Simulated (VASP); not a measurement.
OSZICAR of a VASP run for the elastic constants of ZnTe (zinc blende) by finite differences (IBRION = 6), where each ionic step is a strained cell or a displaced atom after the first:

### OSZICAR
```
...
DAV:   5    -0.590979404398E+01    0.21570E-03   -0.15664E-03  1150   0.565E-01    0.159E-01
DAV:   6    -0.590972348056E+01    0.70563E-04   -0.41731E-04  1185   0.257E-01    0.318E-02
DAV:   7    -0.590971375714E+01    0.97234E-05   -0.75649E-05  1250   0.219E-01    0.842E-03
DAV:   8    -0.590971458183E+01   -0.82469E-06   -0.96475E-06  1085   0.343E-02    0.922E-03
DAV:   9    -0.590971450020E+01    0.81623E-07   -0.64154E-07  1240   0.162E-02
   7 F= -.59097145E+01 E0= -.59097145E+01  d E =-.433964E-15
       N       E                     dE             d eps       ncg     rms          rms(c)
DAV:   1    -0.597894438250E+01   -0.69230E-01   -0.12401E+00  3120   0.178E+01    0.189E+00
DAV:   2    -0.592679371788E+01    0.52151E-01   -0.20186E-01  3165   0.102E+01    0.830E-01
DAV:   3    -0.591455303171E+01    0.12241E-01   -0.10541E-02  2900   0.143E+00    0.393E-01
DAV:   4    -0.591162184757E+01    0.29312E-02   -0.38985E-03  3044   0.838E-01    0.110E-01
DAV:   5    -0.591159610050E+01    0.25747E-04   -0.79901E-04  2941   0.365E-01    0.678E-02
DAV:   6    -0.591159804486E+01   -0.19444E-05   -0.98792E-05  3100   0.166E-01    0.188E-02
DAV:   7    -0.591159655585E+01    0.14890E-05   -0.17678E-05  3120   0.107E-01    0.442E-03
DAV:   8    -0.591159701118E+01   -0.45532E-06   -0.26348E-06  2860   0.244E-02    0.363E-03
DAV:   9    -0.591159701689E+01   -0.57119E-08   -0.14452E-07  1650   0.477E-03
   8 F= -.59115970E+01 E0= -.59115970E+01  d E =-.897028E-11
       N       E                     dE             d eps       ncg     rms          rms(c)
DAV:   1    -0.597063714311E+01   -0.59040E-01   -0.81959E-01  2810   0.864E+00    0.161E+00
DAV:   2    -0.593200160909E+01    0.38636E-01   -0.54536E-02  2865   0.342E+00    0.860E-01
DAV:   3    -0.591141477654E+01    0.20587E-01   -0.28870E-02  2900   0.226E+00    0.249E-01
DAV:   4    -0.591161540105E+01   -0.20062E-03   -0.56079E-03  2795   0.700E-01    0.662E-02
DAV:   5    -0.591159195324E+01    0.23448E-04   -0.20892E-04  3100   0.149E-01    0.279E-02
DAV:   6    -0.591159511685E+01   -0.31636E-05   -0.31951E-05  2880   0.655E-02    0.883E-03
DAV:   7    -0.591159580153E+01   -0.68469E-06   -0.36191E-06  3140   0.260E-02    0.465E-03
DAV:   8    -0.591159595189E+01   -0.15035E-06   -0.27280E-07  2860   0.779E-03    0.174E-03
DAV:   9    -0.591159593193E+01    0.19957E-07   -0.86374E-08  1425   0.323E-03
   9 F= -.59115959E+01 E0= -.59115959E+01  d E =-.901098E-11
       N       E                     dE             d eps       ncg     rms          rms(c)
DAV:   1    -0.594398553956E+01   -0.32390E-01   -0.71975E-01  2920   0.789E+00    0.107E+00
DAV:   2    -0.592563874009E+01    0.18347E-01   -0.30186E-02  2870   0.262E+00    0.595E-01
DAV:   3    -0.591263586081E+01    0.13003E-01   -0.12581E-02  2951   0.182E+00    0.149E-01
DAV:   4    -0.591201332794E+01    0.62253E-03   -0.35442E-03  2935   0.569E-01    0.406E-02
DAV:   5    -0.591172063010E+01    0.29270E-03   -0.33488E-04  3085   0.189E-01    0.212E-02
DAV:   6    -0.591165126862E+01    0.69361E-04   -0.46920E-05  3050   0.714E-02    0.630E-03
DAV:   7    -0.591161776011E+01    0.33509E-04   -0.42228E-06  3070   0.195E-02    0.273E-03
DAV:   8    -0.591159953415E+01    0.18226E-04   -0.10362E-06  3015   0.736E-03    0.870E-04
DAV:   9    -0.591159858917E+01    0.94498E-06   -0.11670E-07  1777   0.270E-03    0.555E-04
DAV:  10    -0.591159724892E+01    0.13403E-05   -0.11828E-08  1360   0.119E-03    0.185E-04
DAV:  11    -0.591159720791E+01    0.41007E-07   -0.35023E-09  1355   0.613E-04
  10 F= -.59115972E+01 E0= -.59115972E+01  d E =-.899835E-11
       N       E                     dE             d eps       ncg     rms          rms(c)
DAV:   1    -0.597070384554E+01   -0.59107E-01   -0.83102E-01  2975   0.871E+00    0.161E+00
DAV:   2    -0.593199011714E+01    0.38714E-01   -0.54082E-02  2895   0.339E+00    0.859E-01
DAV:   3    -0.591137643773E+01    0.20614E-01   -0.29140E-02  2983   0.228E+00    0.248E-01
DAV:   4    -0.591161599066E+01   -0.23955E-03   -0.58173E-03  2755   0.716E-01    0.664E-02
DAV:   5    -0.591159187157E+01    0.24119E-04   -0.20424E-04  3165   0.155E-01    0.267E-02
DAV:   6    -0.591159539680E+01   -0.35252E-05   -0.34406E-05  2870   0.683E-02    0.898E-03
DAV:   7    -0.591159600865E+01   -0.61185E-06   -0.32571E-06  3075   0.231E-02    0.436E-03
DAV:   8    -0.591159612304E+01   -0.11438E-06   -0.23334E-07  2927   0.816E-03    0.154E-03
DAV:   9    -0.591159611339E+01    0.96422E-08   -0.64791E-08  1405   0.267E-03
  11 F= -.59115961E+01 E0= -.59115961E+01  d E =-.901092E-11
       N       E                     dE             d eps       ncg     rms          rms(c)
DAV:   1    -0.594075085265E+01   -0.29155E-01   -0.70034E-01  3055   0.780E+00    0.108E+00
DAV:   2    -0.592342438343E+01    0.17326E-01   -0.29779E-02  2870   0.266E+00    0.596E-01
DAV:   3    -0.591193511557E+01    0.11489E-01   -0.12351E-02  3039   0.176E+00    0.151E-01
DAV:   4    -0.591168208420E+01    0.25303E-03   -0.33175E-03  2890   0.544E-01    0.406E-02
DAV:   5    -0.591160609375E+01    0.75990E-04   -0.33387E-04  3070   0.178E-01    0.205E-02
DAV:   6    -0.591160068604E+01    0.54077E-05   -0.42825E-05  3080   0.596E-02    0.712E-03
DAV:   7    -0.591159792849E+01    0.27575E-05   -0.50414E-06  3080   0.255E-02    0.198E-03
DAV:   8    -0.591159737189E+01    0.55660E-06   -0.92492E-07  3055   0.835E-03    0.968E-04
DAV:   9    -0.591159728163E+01    0.90260E-07   -0.86589E-08  1450   0.240E-03
  12 F= -.59115973E+01 E0= -.59115973E+01  d E =-.901511E-11
       N       E                     dE             d eps       ncg     rms          rms(c)
DAV:   1    -0.597093905455E+01   -0.59342E-01   -0.79745E-01  3015   0.858E+00    0.161E+00
DAV:   2    -0.593200031409E+01    0.38939E-01   -0.51861E-02  2905   0.333E+00    0.860E-01
DAV:   3    -0.591140035273E+01    0.20600E-01   -0.29089E-02  2980   0.228E+00    0.248E-01
DAV:   4    -0.591161609377E+01   -0.21574E-03   -0.56555E-03  2800   0.702E-01    0.665E-02
DAV:   5    -0.591159238964E+01    0.23704E-04   -0.20612E-04  3135   0.151E-01    0.289E-02
DAV:   6    -0.591159523272E+01   -0.28431E-05   -0.32280E-05  2895   0.694E-02    0.909E-03
DAV:   7    -0.591159593114E+01   -0.69842E-06   -0.37822E-06  3145   0.254E-02    0.485E-03
DAV:   8    -0.591159609059E+01   -0.15945E-06   -0.26044E-07  2920   0.719E-03    0.168E-03
DAV:   9    -0.591159607215E+01    0.18438E-07   -0.77888E-08  1415   0.311E-03
  13 F= -.59115961E+01 E0= -.59115961E+01  d E =-.900983E-11
       N       E                     dE             d eps       ncg     rms          rms(c)
DAV:   1    -0.592894744063E+01   -0.17351E-01   -0.14231E+00  1984   0.104E+01    0.671E-01
DAV:   2    -0.592076511542E+01    0.81823E-02   -0.16991E-02  1809   0.209E+00    0.413E-01
DAV:   3    -0.591298371481E+01    0.77814E-02   -0.81618E-03  1938   0.161E+00    0.341E-02
DAV:   4    -0.591304963639E+01   -0.65922E-04   -0.21006E-03  1854   0.473E-01    0.202E-02
DAV:   5    -0.591293319414E+01    0.11644E-03   -0.63571E-05  2049   0.812E-02    0.689E-03
DAV:   6    -0.591289848335E+01    0.34711E-04   -0.18639E-05  1929   0.479E-02    0.362E-03
DAV:   7    -0.591289470511E+01    0.37782E-05   -0.12936E-06  1924   0.906E-03    0.111E-03
DAV:   8    -0.591289413576E+01    0.56935E-06   -0.72945E-08   927   0.544E-03    0.223E-04
DAV:   9    -0.591289393493E+01    0.20083E-06   -0.12012E-08   892   0.134E-03    0.198E-04
DAV:  10    -0.591289394063E+01   -0.56982E-08   -0.30611E-09   872   0.544E-04
  14 F= -.59128939E+01 E0= -.59128939E+01  d E =-.647080E-12
       N       E                     dE             d eps       ncg     rms          rms(c)
DAV:   1    -0.591217394549E+01    0.71999E-03   -0.29496E+00  1714   0.135E+01    0.171E-01
DAV:   2    -0.591290217844E+01   -0.72823E-03   -0.74544E-03  1989   0.911E-01    0.717E-02
DAV:   3    -0.591289408499E+01    0.80934E-05   -0.12239E-04  1979   0.220E-01    0.334E-02
DAV:   4    -0.591289340323E+01    0.68176E-06   -0.18862E-05  1939   0.614E-02    0.917E-03
DAV:   5    -0.591289382500E+01   -0.42177E-06   -0.22415E-06  2004   0.193E-02    0.333E-03
DAV:   6    -0.591289388084E+01   -0.55843E-07   -0.26105E-07  1694   0.525E-03
  15 F= -.59128939E+01 E0= -.59128939E+01  d E =-.644177E-12
       N       E                     dE             d eps       ncg     rms          rms(c)
DAV:   1    -0.591228190074E+01    0.61192E-03   -0.12209E+00  1689   0.914E+00    0.755E-02
DAV:   2    -0.591292113942E+01   -0.63924E-03   -0.67908E-03  1869   0.809E-01    0.435E-02
DAV:   3    -0.591291000114E+01    0.11138E-04   -0.76280E-05  2007   0.131E-01    0.226E-02
DAV:   4    -0.591290593643E+01    0.40647E-05   -0.18592E-05  1869   0.361E-02    0.586E-03
DAV:   5    -0.591290622376E+01   -0.28733E-06   -0.21415E-06  1869   0.133E-02    0.402E-03
DAV:   6    -0.591290620756E+01    0.16202E-07   -0.64568E-08  1032   0.338E-03
  16 F= -.59129062E+01 E0= -.59129062E+01  d E =-.644678E-12
       N       E                     dE             d eps       ncg     rms          rms(c)
DAV:   1    -0.591214534847E+01    0.76088E-03   -0.27263E-01  1674   0.258E+00    0.174E-01
DAV:   2    -0.591294086671E+01   -0.79552E-03   -0.91215E-03  1844   0.697E-01    0.757E-02
DAV:   3    -0.591290836573E+01    0.32501E-04   -0.13029E-04  1949   0.112E-01    0.318E-02
DAV:   4    -0.591290589481E+01    0.24709E-05   -0.18122E-05  1884   0.397E-02    0.743E-03
DAV:   5    -0.591290603115E+01   -0.13634E-06   -0.24173E-06  1824   0.187E-02    0.627E-03
DAV:   6    -0.591290604871E+01   -0.17558E-07   -0.15144E-07  1513   0.449E-03
  17 F= -.59129060E+01 E0= -.59129060E+01  d E =-.646409E-12
```

Task: Which electronic solver shows in the log?

Result: It is blocked Davidson (ALGO = Normal, or the opening steps of other solvers). The INCAR had ALGO = Normal.

Task: Can the final energy be trusted as converged?

Result: Yes, for the geometry of the last step: the calculation finished and met its thresholds. But that step has an atom displaced, so its energy isn't that of the relaxed crystal. It stopped with EDIFF = 1E-7, NELM = 100 (PBEsol GGA, plane waves, VASP's PBE PAW potentials (set 64)).

The compound is ZnTe in the zinc blende structure. It was relaxed first.
